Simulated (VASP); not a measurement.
Output of a VASP run:

OUTCAR:
```
 ion  position               nearest neighbor table
   1  0.000  0.000  0.500-   4 1.86   4 1.86   2 2.64   2 2.64   3 2.64   3 2.64   3 2.64   3 2.64
                             2 2.64   2 2.64
   2  0.500  0.000  0.000-   4 1.86   4 1.86   1 2.64   1 2.64   3 2.64   1 2.64   3 2.64   3 2.64
                             1 2.64   3 2.64
   3  0.000  0.500  0.000-   4 1.86   4 1.86   1 2.64   1 2.64   1 2.64   2 2.64   2 2.64   1 2.64
                             2 2.64   2 2.64
   4  0.000  0.000  0.000-   1 1.86   2 1.86   3 1.86   1 1.86   3 1.86   2 1.86
  LATTYP: Found a simple cubic cell.
 ALAT       =     3.7269583418
 Subroutine PRICEL returns:
 Original cell was already a primitive cell.
 Subroutine GETGRP returns: Found 48 space group operations
The static configuration has the point symmetry O_h .
The dynamic configuration has the point symmetry O_h .
 Subroutine INISYM returns: Found 48 space group operations
 Subroutine IBZKPT returns following result:
 Found     35 irreducible k-points:

 Following reciprocal coordinates:
            Coordinates               Weight
  0.000000  0.000000  0.000000      1.000000
  0.125000  0.000000  0.000000      6.000000
  0.250000  0.000000  0.000000      6.000000
  0.375000  0.000000  0.000000      6.000000
  0.500000  0.000000  0.000000      3.000000
  0.125000  0.125000  0.000000     12.000000
  0.250000  0.125000  0.000000     24.000000
  0.375000  0.125000  0.000000     24.000000
  0.500000  0.125000  0.000000     12.000000
  0.250000  0.250000  0.000000     12.000000
  0.375000  0.250000  0.000000     24.000000
  0.500000  0.250000  0.000000     12.000000
  0.375000  0.375000  0.000000     12.000000
  0.500000  0.375000  0.000000     12.000000
  0.500000  0.500000  0.000000      3.000000
  0.125000  0.125000  0.125000      8.000000
  0.250000  0.125000  0.125000     24.000000
  0.375000  0.125000  0.125000     24.000000
  0.500000  0.125000  0.125000     12.000000
  0.250000  0.250000  0.125000     24.000000
  0.375000  0.250000  0.125000     48.000000
  0.500000  0.250000  0.125000     24.000000
  0.375000  0.375000  0.125000     24.000000
  0.500000  0.375000  0.125000     24.000000
  0.500000  0.500000  0.125000      6.000000
  0.250000  0.250000  0.250000      8.000000
  0.375000  0.250000  0.250000     24.000000
  0.500000  0.250000  0.250000     12.000000
  0.375000  0.375000  0.250000     24.000000
  0.500000  0.375000  0.250000     24.000000
  0.500000  0.500000  0.250000      6.000000
  0.375000  0.375000  0.375000      8.000000
  0.500000  0.375000  0.375000     12.000000
  0.500000  0.500000  0.375000      6.000000
  0.500000  0.500000  0.500000      1.000000
   k-points           NKPTS =     35   k-points in BZ     NKDIM =     35   number of bands    NBANDS=     23
   number of dos      NEDOS =    301   number of ions     NIONS =      4
   total plane-waves  NPLWV =  21952
   dimension x,y,z NGX =    28 NGY =   28 NGZ =   28
   dimension x,y,z NGXF=    56 NGYF=   56 NGZF=   56
   ions per type =               3   1
   PREC   = accura    normal or accurate (medium, high low for compatibility)
   ISTART =      0    job   : 0-new  1-cont  2-samecut
   ICHARG =      2    charge: 1-file 2-atom 10-const
   ISPIN  =      1    spin polarized calculation?
   LNONCOLLINEAR =      F non collinear calculations
   LSORBIT =      F    spin-orbit coupling
   INIWAV =      1    electr: 0-lowe 1-rand  2-diag
   ENCUT  =  520.0 eV  38.22 Ry    6.18 a.u.   6.93  6.93  6.93*2*pi/ulx,y,z
   NELM   =    100;   NELMIN=  2; NELMDL= -5     # of ELM steps
   EDIFF  = 0.1E-07   stopping-criterion for ELM
   LREAL  =      F    real-space projection
   NLSPLINE    = F    spline interpolate recip. space projectors
   LMAXMIX     =    4 max onsite mixed and CHGCAR
   VOSKOWN=      0    Vosko Wilk Nusair interpolation
   EDIFFG = -.1E-02   stopping-criterion for IOM
   NSW    =     30    number of steps for IOM
   NBLOCK =      1;   KBLOCK =     30    inner block; outer block
   IBRION =      1    ionic relax: 0-MD 1-quasi-New 2-CG
...
```

File OSZICAR:
```
       N       E                     dE             d eps       ncg     rms          rms(c)
DAV:   1     0.286674727339E+03    0.28667E+03   -0.17621E+04  1618   0.268E+03
DAV:   2     0.766584343911E+01   -0.27901E+03   -0.27201E+03  1610   0.414E+02
DAV:   3    -0.259850924978E+02   -0.33651E+02   -0.32750E+02  2280   0.178E+02
DAV:   4    -0.271037297071E+02   -0.11186E+01   -0.11131E+01  2365   0.357E+01
DAV:   5    -0.271132630141E+02   -0.95333E-02   -0.95323E-02  2409   0.349E+00    0.162E+01
DAV:   6    -0.245757532790E+02    0.25375E+01   -0.53965E+01  2142   0.167E+02    0.999E+00
DAV:   7    -0.221851501451E+02    0.23906E+01   -0.11632E+01  1920   0.898E+01    0.269E+00
DAV:   8    -0.222100232520E+02   -0.24873E-01   -0.93256E-01  2247   0.788E+00    0.147E+00
DAV:   9    -0.221701205538E+02    0.39903E-01   -0.41552E-02  2443   0.356E+00    0.375E-01
DAV:  10    -0.221685606747E+02    0.15599E-02   -0.15928E-02  2311   0.223E+00    0.153E-01
DAV:  11    -0.221680603300E+02    0.50034E-03   -0.34786E-03  2574   0.813E-01    0.566E-02
DAV:  12    -0.221679745661E+02    0.85764E-04   -0.64090E-04  2737   0.282E-01    0.242E-02
DAV:  13    -0.221679726362E+02    0.19299E-05   -0.40980E-05  2261   0.807E-02    0.680E-03
DAV:  14    -0.221679727076E+02   -0.71347E-07   -0.40639E-06  2461   0.206E-02    0.203E-03
DAV:  15    -0.221679726777E+02    0.29884E-07   -0.38626E-07  2672   0.125E-02    0.137E-03
DAV:  16    -0.221679726615E+02    0.16192E-07   -0.10973E-07  2276   0.510E-03    0.331E-04
DAV:  17    -0.221679726605E+02    0.10468E-08   -0.21919E-09  1008   0.716E-04
   1 F= -.22167973E+02 E0= -.22167926E+02  d E =-.221680E+02
```

OUTCAR:
```
------------------------ aborting loop because EDIFF is reached ----------------------------------------
  FORCE on cell =-STRESS in cart. coord.  units (eV):
  Direction    XX          YY          ZZ          XY          YZ          ZX
  --------------------------------------------------------------------------------------
  Total        0.0595127      0.0595127      0.0595127     -0.0000000     -0.0000000      0.0000000
  in kB        1.8418607      1.8418607      1.8418607     -0.0000000     -0.0000000      0.0000000
  external PRESSURE =       1.8418607 kB  Pullay stress =       0.0000000 kB
  volume of cell :       51.77
      direct lattice vectors                 reciprocal lattice vectors
     3.726958342  0.000000000  0.000000000     0.268315315  0.000000000  0.000000000
     0.000000000  3.726958342  0.000000000     0.000000000  0.268315315  0.000000000
     0.000000000  0.000000000  3.726958342     0.000000000  0.000000000  0.268315315
  FREE ENERGIE OF THE ION-ELECTRON SYSTEM (eV)
  ---------------------------------------------------
  free  energy   TOTEN  =       -22.1679726605 eV

  energy  without entropy=      -22.1678332360  energy(sigma->0) =      -22.16792619

 reached required accuracy - stopping structural energy minimisation
```
(Selected blocks of OUTCAR.)

POSCAR:
```
Cu3N
1
    3.7269583418    -0.0000000000     0.0000000000
   -0.0000000000     3.7269583418    -0.0000000000
    0.0000000000    -0.0000000000     3.7269583418
Cu N
3 1
Direct
  0.0000000000   0.0000000000   0.5000000000
  0.5000000000   0.0000000000   0.0000000000
  0.0000000000   0.5000000000   0.0000000000
  0.0000000000   0.0000000000   0.0000000000
```

Task: Reconstruct the remaining input files.

Result: This is not unique; one that fits is the input of the run itself, LDA (Ceperley-Alder, Perdew-Zunger), plane waves, VASP's LDA PAW potentials (set 64).

KPOINTS:
```
Regular mesh
0
gamma
 8 8 8
0 0 0
```

### INCAR
```
SYSTEM = Cu3N
PREC = Accurate
ENCUT = 520
EDIFF = 1E-8
NELM = 100
ALGO = Normal
LREAL = .FALSE.
LASPH = .TRUE.
ISMEAR = 1
SIGMA = 0.1
LMAXMIX = 4
LWAVE = .FALSE.
LCHARG = .FALSE.
IBRION = 1
ISIF = 2
NSW = 30
EDIFFG = -0.001
```

POTCAR, in this order: Cu N (LDA.64 set). Program: vasp_std.

The structure comes from a computed database's Cu3N entry (Pm-3m); how it stands against other phases isn't given here. It was relaxed first, which changed the volume by -7 %. The start is the result of an earlier pass.
